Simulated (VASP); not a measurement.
Calculation: PBE GGA, VASP's PBE PAW potentials (set 64) (plane waves; VASP).

VASP input:

File POSCAR:
```
TiCo
3.0259830
  1.0000000000   0.0000000000   0.0000000000
  0.0000000000   1.0140774089   0.0000000000
  0.0000000000   0.0000000000   1.0160483387
Ti Co
1 1
Cartesian
  0.0000000000   0.0000000000   0.0000000000
  0.5240180000   0.5070387044   0.5080241693
```

**INCAR**
```
ALGO = Normal
EDIFF = 1E-6
ENCUT = 400
GGA = PE
ISIF = 2
ISMEAR = 0
LASPH = .TRUE.
LCHARG = .FALSE.
LMAXMIX = 4
LREAL = .FALSE.
LWAVE = .FALSE.
NELECT = 21.1
NELM = 100
PREC = Accurate
SIGMA = 0.05
SYSTEM = TiCo
```

KPOINTS:
```
kpoints
0
Gamma
 11 11 11
0 0 0
```

POTCAR, in this order: Ti_sv Co (PBE.64 set). Program: vasp_std.

The resulting files:

File OUTCAR:
```
 ion  position               nearest neighbor table
   1  0.000  0.000  0.000-   2 2.61   2 2.61   2 2.61   2 2.61   2 2.69   2 2.69   2 2.69   2 2.69
  LATTYP: Found a simple orthorhombic cell.
 ALAT       =     3.0259830000
 B/A-ratio  =     1.0140774089
 C/A-ratio  =     1.0160483387
 Subroutine PRICEL returns:
 Original cell was already a primitive cell.
 Subroutine GETGRP returns: Found  4 space group operations
The static configuration has the point symmetry C_2v.
The dynamic configuration has the point symmetry C_2v.
 Subroutine INISYM returns: Found  4 space group operations
 Subroutine IBZKPT returns following result:
 Found    216 irreducible k-points:

 Following reciprocal coordinates:
            Coordinates               Weight
  0.000000  0.000000  0.000000      1.000000
  0.090909  0.000000  0.000000      2.000000
  0.181818  0.000000  0.000000      2.000000
  0.272727  0.000000  0.000000      2.000000
  0.363636  0.000000  0.000000      2.000000
  0.454545  0.000000  0.000000      2.000000
  0.000000  0.090909  0.000000      2.000000
  0.090909  0.090909  0.000000      4.000000
...
```

### OSZICAR
```
       N       E                     dE             d eps       ncg     rms          rms(c)
DAV:   1     0.135905054643E+03    0.13591E+03   -0.89806E+03  6056   0.155E+03
DAV:   2    -0.889002387974E+01   -0.14480E+03   -0.14241E+03  6186   0.377E+02
DAV:   3    -0.167269414679E+02   -0.78369E+01   -0.77768E+01  9370   0.980E+01
DAV:   4    -0.169613087836E+02   -0.23437E+00   -0.23378E+00  7410   0.142E+01
DAV:   5    -0.169700122339E+02   -0.87035E-02   -0.87011E-02  8948   0.249E+00    0.118E+01
DAV:   6    -0.146857948028E+02    0.22842E+01   -0.11365E+01  8462   0.490E+01    0.309E+00
DAV:   7    -0.167246361623E+02   -0.20388E+01   -0.15491E+01 10628   0.338E+01    0.210E+01
DAV:   8    -0.146202592846E+02    0.21044E+01   -0.10751E+01  9574   0.299E+01    0.225E+00
DAV:   9    -0.146391357923E+02   -0.18877E-01   -0.11959E-01  6806   0.343E+00    0.171E+00
DAV:  10    -0.146249778243E+02    0.14158E-01   -0.46739E-02  9922   0.245E+00    0.599E-01
DAV:  11    -0.146228793563E+02    0.20985E-02   -0.64299E-03  8600   0.739E-01    0.274E-01
DAV:  12    -0.146224661125E+02    0.41324E-03   -0.12015E-03 10052   0.292E-01    0.816E-02
DAV:  13    -0.146224192627E+02    0.46850E-04   -0.12564E-04  8740   0.850E-02    0.324E-02
DAV:  14    -0.146224140324E+02    0.52303E-05   -0.78290E-05  9090   0.827E-02    0.132E-02
DAV:  15    -0.146224131714E+02    0.86096E-06   -0.61962E-06  7866   0.283E-02
   1 F= -.14622413E+02 E0= -.14620825E+02  d E =-.317729E-02
```

### OUTCAR
```
------------------------ aborting loop because EDIFF is reached ----------------------------------------
  FORCE on cell =-STRESS in cart. coord.  units (eV):
  Direction    XX          YY          ZZ          XY          YZ          ZX
  --------------------------------------------------------------------------------------
  Total       -1.0336964     -1.1375229     -1.1680199      0.0000000      0.0000000      0.0000000
  in kB      -58.0121091    -63.8389599    -65.5504828      0.0000000      0.0000000      0.0000000
  external PRESSURE =     -62.4671839 kB  Pullay stress =       0.0000000 kB
  volume of cell :       28.55
      direct lattice vectors                 reciprocal lattice vectors
     3.025983000  0.000000000  0.000000000     0.330471123  0.000000000  0.000000000
     0.000000000  3.068581000  0.000000000     0.000000000  0.325883527  0.000000000
     0.000000000  0.000000000  3.074545000     0.000000000  0.000000000  0.325251379
 POSITION                                       TOTAL-FORCE (eV/Angst)
 -----------------------------------------------------------------------------------
      0.00000      0.00000      0.00000         0.205428      0.000000      0.000000
      1.58567      1.53429      1.53727        -0.205428      0.000000      0.000000
 -----------------------------------------------------------------------------------
    total drift:                               -0.000090     -0.000000     -0.000002
  FREE ENERGIE OF THE ION-ELECTRON SYSTEM (eV)
  ---------------------------------------------------
  free  energy   TOTEN  =       -14.6224131714 eV

  energy  without entropy=      -14.6192358828  energy(sigma->0) =      -14.62082453
```
(Selected blocks of OUTCAR.)

The cell is charged, with a uniform compensating background.

The compound is TiCo in the CsCl type structure. The cell was not relaxed at this level: it is strained from cubic to orthorhombic, and atoms are displaced from their ideal sites. The run is one of a series of settings (ISMEAR = 0, NELECT = 21.1, SIGMA = 0.05 against the base run), some of them coarse on purpose. The run is not spin-polarised, so no magnetic state was tried. The electron count is fractional (21.1, with 0.1 electron added to the neutral cell), which by itself forces partly filled bands.
